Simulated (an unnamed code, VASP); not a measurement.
## GaAs (2H polytype (invented)) in two plane-wave programs

Wanted: the spread between two codes on one cell, functional and k mesh. The cell is generated by rule, not measured, and may not be a known phase. The cell is taken from a series of runs on this material, whose earlier steps may have relaxed, scaled, displaced or heated it; both programs get it as it stands.

Calculated with the unnamed code; plane waves, with VASP 6.6.1 beside it; r2SCAN.

**1. Starting point**

It takes space group P6_3mc (No. 186, hexagonal). The conventional cell has a = 3.993 Å, b = 3.993 Å, c = 6.584 Å, α = 90.00°, β = 90.00°, γ = 120.00°. Nearest to Ga lie 4 As at 2.45 to 2.46 Å. Nearest to As lie 4 Ga at 2.45 to 2.46 Å. Farther neighbours are not listed.

Structure file:

```cif
data_structure
_symmetry_space_group_name_H-M 'P 1'
_symmetry_Int_Tables_number 1
_cell_length_a 3.9931
_cell_length_b 3.9931
_cell_length_c 6.5840
_cell_angle_alpha 90.000
_cell_angle_beta 90.000
_cell_angle_gamma 120.000
_cell_volume 90.92
loop_
_atom_site_label
_atom_site_type_symbol
_atom_site_fract_x
_atom_site_fract_y
_atom_site_fract_z
_atom_site_occupancy
Ga1 Ga 0.33333 0.66667 0.00060 1
Ga2 Ga 0.66667 0.33333 0.50060 1
As3 As 0.33333 0.66667 0.37440 1
As4 As 0.66667 0.33333 0.87440 1
```

**2. VASP: relaxation of cell and atoms, r2SCAN, pair 1**

The relaxed volume is the usual yardstick between codes: in a stiff, nearly cubic crystal its relative difference is about their pressure difference at one cell divided by the bulk modulus.

Lines of VASP's logs that name or quote its potential files are left out.

The input, INCAR:

```
SYSTEM = GaAs
PREC = Accurate
ENCUT = 550
EDIFF = 1E-07
NELM = 120
ISMEAR = 0
SIGMA = 0.01
LREAL = .FALSE.
ALGO = Normal
METAGGA = R2SCAN
LASPH = .TRUE.
NBANDS = 24
LORBIT = 11
LWAVE = .FALSE.
LCHARG = .FALSE.
ISIF = 3
IBRION = 2
NSW = 80
EDIFFG = -0.005
GGA_COMPAT = .FALSE.
NELMIN = 4
EFERMI = MIDGAP
LMIXTAU = .TRUE.
KPAR = 2
```

The input, POSCAR:

```
GaAs
1.0
    3.9931380000      0.0000000000      0.0000000000
   -1.9965690000      3.4581590000      0.0000000000
    0.0000000000      0.0000000000      6.5840450000
Ga As
2 2
Direct
    0.3333332851      0.6666665703      0.0005997833
    0.6666667149      0.3333334297      0.5005997073
    0.3333332851      0.6666665703      0.3744002357
    0.6666667149      0.3333334297      0.8744003117
```

The input, KPOINTS:

```
Automatic mesh
0
Gamma
9 9 4
0 0 0
```

The projector-augmented-wave data sets are Ga_d and As (PBE family, release 64).

Command:

```
$ mpirun -np 2 vasp_std
```

Numbers of over 12 decimals in the logs are rounded to 6 here.

What it wrote:

```text
[banner, memory and clock lines left out]
running    2 mpi-ranks, on    1 nodes
 distrk:  each k-point on    1 cores,    2 groups
 distr:  one band on    1 cores,    1 groups

 POSCAR found type information on POSCAR GaAs
 POSCAR found :  2 types and       4 ions
|                                                                             |
|               ----> ADVICE to this user running VASP <----                  |
|                                                                             |
|     You enforced a specific xc type in the INCAR file but a different       |
|     [... a line on the potential file left out ...]
|     I HOPE YOU KNOW WHAT YOU ARE DOING!                                     |
|                                                                             |

 LDA part: xc-table for (None), standard interpolation
 POSCAR, INCAR and KPOINTS ok, starting setup
 FFT: planning ... GRIDC
 FFT: planning ... GRID_SOFT
 FFT: planning ... GRID
 WAVECAR not read
 entering main loop
       N       E                     dE             d eps       ncg     rms          rms(c)
DAV:   1     0.213470690475E+03    0.21347E+03   -0.18422E+04  1752   0.227E+03
DAV:   2    -0.291956140418E+02   -0.24267E+03   -0.23524E+03  1864   0.497E+02
DAV:   3    -0.574616863767E+02   -0.28266E+02   -0.28042E+02  2152   0.129E+02
DAV:   4    -0.582180388974E+02   -0.75635E+00   -0.75579E+00  2064   0.234E+01
DAV:   5    -0.582318828424E+02   -0.13844E-01   -0.13841E-01  2144   0.287E+00    0.447E+00
DAV:   6    -0.558777754681E+02    0.23541E+01   -0.12103E+00  2400   0.177E+01    0.254E+00
DAV:   7    -0.530479104579E+02    0.28299E+01   -0.64566E-01  1744   0.627E+00    0.136E+00
DAV:   8    -0.540322574905E+02   -0.98435E+00   -0.93819E-01  1768   0.562E+00    0.599E-01
DAV:   9    -0.540108365623E+02    0.21421E-01   -0.80720E-02  1728   0.231E+00    0.445E-01
DAV:  10    -0.540311508407E+02   -0.20314E-01   -0.23829E-02  2056   0.130E+00    0.286E-01
DAV:  11    -0.539748160108E+02    0.56335E-01   -0.15993E-01  1728   0.280E+00    0.924E-02
DAV:  12    -0.540581692864E+02   -0.83353E-01   -0.26522E-02  1736   0.112E+00    0.127E-01
DAV:  13    -0.540521981562E+02    0.59711E-02   -0.93057E-04  2296   0.221E-01    0.143E-01
DAV:  14    -0.540555466991E+02   -0.33485E-02   -0.29733E-02  1744   0.133E+00    0.651E-02
DAV:  15    -0.540631843860E+02   -0.76377E-02   -0.29277E-03  1864   0.396E-01    0.447E-02
DAV:  16    -0.540640941575E+02   -0.90977E-03   -0.31725E-04  1920   0.128E-01    0.373E-02
DAV:  17    -0.540644692200E+02   -0.37506E-03   -0.17010E-04  1880   0.120E-01    0.294E-02
DAV:  18    -0.540646021297E+02   -0.13291E-03   -0.80989E-05  1792   0.644E-02    0.211E-02
DAV:  19    -0.540646471368E+02   -0.45007E-04   -0.11115E-05  2024   0.267E-02    0.113E-02
DAV:  20    -0.540646463386E+02    0.79815E-06   -0.23945E-06  1976   0.169E-02    0.536E-03
DAV:  21    -0.540646556194E+02   -0.92807E-05   -0.35476E-06  1864   0.129E-02    0.172E-03
DAV:  22    -0.540646563368E+02   -0.71740E-06   -0.14865E-06  1872   0.963E-03    0.123E-03
DAV:  23    -0.540646567161E+02   -0.37931E-06   -0.21261E-07  1520   0.471E-03    0.417E-04
DAV:  24    -0.540646566645E+02    0.51535E-07   -0.49276E-08   968   0.154E-03
   1 F= -.54064657E+02 E0= -.54064657E+02  d E =-.540647E+02
[...]
2 F= -.54064674E+02 E0= -.54064674E+02  d E =-.174014E-04
[...]
3 F= -.54064707E+02 E0= -.54064707E+02  d E =-.505948E-04
 curvature:  -0.23 expect dE=-0.383E-05 dE for cont linesearch -0.383E-05
 ZBRENT: interpolating
 opt :   0.6711  next Energy=   -54.064713 (dE=-0.561E-04)
 bond charge predicted
       N       E                     dE             d eps       ncg     rms          rms(c)
DAV:   1    -0.540647842464E+02   -0.76935E-04   -0.10374E-03  2272   0.513E-01    0.498E-02
DAV:   2    -0.540647232429E+02    0.61003E-04   -0.12925E-04  2280   0.195E-01    0.241E-02
DAV:   3    -0.540647016000E+02    0.21643E-04   -0.26820E-05  2344   0.814E-02    0.456E-03
DAV:   4    -0.540647023716E+02   -0.77160E-06   -0.78300E-06  1744   0.310E-02    0.108E-03
DAV:   5    -0.540647044642E+02   -0.20927E-05   -0.11317E-06  1760   0.874E-03    0.630E-04
DAV:   6    -0.540647051390E+02   -0.67479E-06   -0.18390E-07  1304   0.466E-03    0.226E-04
DAV:   7    -0.540647056386E+02   -0.49959E-06   -0.88437E-08  1200   0.297E-03    0.131E-04
DAV:   8    -0.540647054486E+02    0.19002E-06   -0.34877E-08   960   0.189E-03    0.991E-05
DAV:   9    -0.540647057327E+02   -0.28406E-06   -0.17535E-08   888   0.147E-03    0.221E-05
DAV:  10    -0.540647056605E+02    0.72162E-07   -0.22464E-09   872   0.623E-04
   4 F= -.54064706E+02 E0= -.54064706E+02  d E =-.489960E-04
 curvature:  -0.34 expect dE=-0.551E-08 dE for cont linesearch -0.320E-09
 trial: gam= 0.00211 g(F)=  0.130E-08 g(S)=  0.150E-07 ort =-0.466E-06 (trialstep = 0.934E+00)
 search vector abs. value=  0.155E-07
 reached required accuracy - stopping structural energy minimisation
```

OUTCAR, selected parts (step 2):

```text
ion  position               nearest neighbor table
   1  0.333  0.667  0.001-   4 2.45   4 2.45   4 2.45   3 2.46
   2  0.667  0.333  0.501-   3 2.45   3 2.45   3 2.45   4 2.46
   3  0.333  0.667  0.374-   2 2.45   2 2.45   2 2.45   1 2.46
   4  0.667  0.333  0.874-   1 2.45   1 2.45   1 2.45   2 2.46

  LATTYP: Found a hexagonal cell.
 ALAT       =     3.9931380000
 C/A-ratio  =     1.6488398347

 Subroutine GETGRP returns: Found 12 space group operations
 (whereof  6 operations were pure point group operations)

The static configuration has the point symmetry C_3v.
 The point group associated with its full space group is C_6v.

 Found     36 irreducible k-points:

   k-points           NKPTS =     36   k-points in BZ     NKDIM =     36   number of bands    NBANDS=     24

   dimension x,y,z NGX =    32 NGY =   32 NGZ =   50
   dimension x,y,z NGXF=    64 NGYF=   64 NGZF=  100

   ENCUT  =  550.0 eV  40.42 Ry    6.36 a.u.   7.64  7.64 12.59*2*pi/ulx,y,z

   NELECT =      36.0000    total number of electrons

 k-points in reciprocal lattice and weights: Automatic mesh
   0.00000000  0.00000000  0.00000000       0.003
   0.11111111  0.00000000  0.00000000       0.019
   0.22222222  0.00000000  0.00000000       0.019
   0.33333333  0.00000000  0.00000000       0.019
   0.44444444  0.00000000  0.00000000       0.019
   0.11111111  0.11111111  0.00000000       0.019
   0.22222222  0.11111111  0.00000000       0.037
   0.33333333  0.11111111  0.00000000       0.037
   0.44444444  0.11111111  0.00000000       0.019
[...]
0.33333333  0.22222222  0.50000000       0.037
   0.33333333  0.33333333  0.50000000       0.006

 average (electrostatic) potential at core
       1 -71.3287       2 -71.3287       3 -54.9794       4 -54.9793

 E-fermi :   4.1724

 k-point     1 :       0.0000    0.0000    0.0000
  band No.  band energies     occupation
    ...
     14       2.4146      2.00000
     15       2.4146      2.00000
     16       3.5119      2.00000
     17       3.7042      2.00000
     18       3.7042      2.00000
     19       4.6406      0.00000
     20       4.7732      0.00000
     21       7.4863      0.00000
     22       7.4863      0.00000
     23       7.8677      0.00000
    ...

 k-point     2 :       0.1111    0.0000    0.0000
  band No.  band energies     occupation
    ...
     14       1.3736      2.00000
     15       2.1573      2.00000
     16       2.3248      2.00000
     17       3.3434      2.00000
     18       3.5271      2.00000
     19       5.5568      0.00000
     20       5.7238      0.00000
     21       7.3839      0.00000
     22       7.7895      0.00000
     23       8.1749      0.00000
    ...

 k-point     3 :       0.2222    0.0000    0.0000
  band No.  band energies     occupation
    ...
     14      -0.0220      2.00000
     15       0.5881      2.00000
     16       1.6398      2.00000
     17       2.8110      2.00000
     18       3.1118      2.00000
     19       5.7847      0.00000
     20       6.3509      0.00000
     21       8.1597      0.00000
     22       8.3225      0.00000
     23       8.3580      0.00000
    ...

  Total       -0.0006892     -0.0006892      0.0005456      0.0000000     -0.0000000      0.0000000
  in kB       -0.0121229     -0.0121229      0.0095959      0.0000000     -0.0000000      0.0000000
  external PRESSURE =      -0.0048833 kB  Pullay stress =       0.0000000 kB

  energy-cutoff  :      550.00
  volume of cell :       91.09
      direct lattice vectors                 reciprocal lattice vectors
     3.995228775  0.000000000  0.000000000     0.250298558  0.144509938  0.000000000
    -1.997614388  3.459969665  0.000000000     0.000000000  0.289019875  0.000000000
     0.000000000  0.000000000  6.589471459     0.000000000  0.000000000  0.151757240

 POSITION                                       TOTAL-FORCE (eV/Angst)
 -----------------------------------------------------------------------------------
     -0.00000      2.30665      0.00383        -0.000000     -0.000000      0.000082
      1.99761      1.15332      3.29856         0.000000     -0.000000      0.000082
     -0.00000      2.30665      2.46722        -0.000000     -0.000000     -0.000082
      1.99761      1.15332      5.76196        -0.000000      0.000000     -0.000082
 -----------------------------------------------------------------------------------
    total drift:                                0.000000     -0.000158     -0.001075

  FREE ENERGIE OF THE ION-ELECTRON SYSTEM (eV)
  ---------------------------------------------------
  free  energy   TOTEN  =       -54.0647056605 eV

  energy  without entropy=      -54.0647056605  energy(sigma->0) =      -54.06470566

 reached required accuracy - stopping structural energy minimisation

 total charge
# of ion       s       p       d       tot
------------------------------------------
    1        0.846   0.787   9.998  11.630
    2        0.846   0.787   9.998  11.630
    3        1.203   1.636   0.032   2.870
    4        1.203   1.636   0.032   2.870
--------------------------------------------------
tot          4.097   4.845  20.059  29.001

[... 3 further parts left out ...]
```

CONTCAR:

```
GaAs
   1.00000000000000
     3.9952287754229063    0.0000000000000000    0.0000000000000000
    -1.9976143877114532    3.4599696647102425    0.0000000000000000
     0.0000000000000000    0.0000000000000000    6.5894714587859013
  Ga              As
     2     2
Direct
     0.3333332850999966    0.6666665703000021    0.0005808800917777
     0.6666667149000034    0.3333334296999979    0.5005808040917785
     0.3333332850999966    0.6666665703000021    0.3744191389082203
     0.6666667149000034    0.3333334296999979    0.8744192149082195
```

The run keeps the 12 symmetry operations of its start, so it cannot find a distortion of lower symmetry.

(Continued in part 2 of 2.)

[Lines on the potential files, build, host, timing and source positions are cut from VASP's logs without a mark.]

[Logs are printed without paths, hosts, clocks, repeated set-up lines and the standing remarks that a program may print on its own settings, such as how far it seeks lower states.]

[Hosts, paths, dates, database ids (printed as entryN), source tags and the programs' standing remarks are cut or masked in the printed files.]

[VASP runs that did not converge can be left out without a line of their own.]
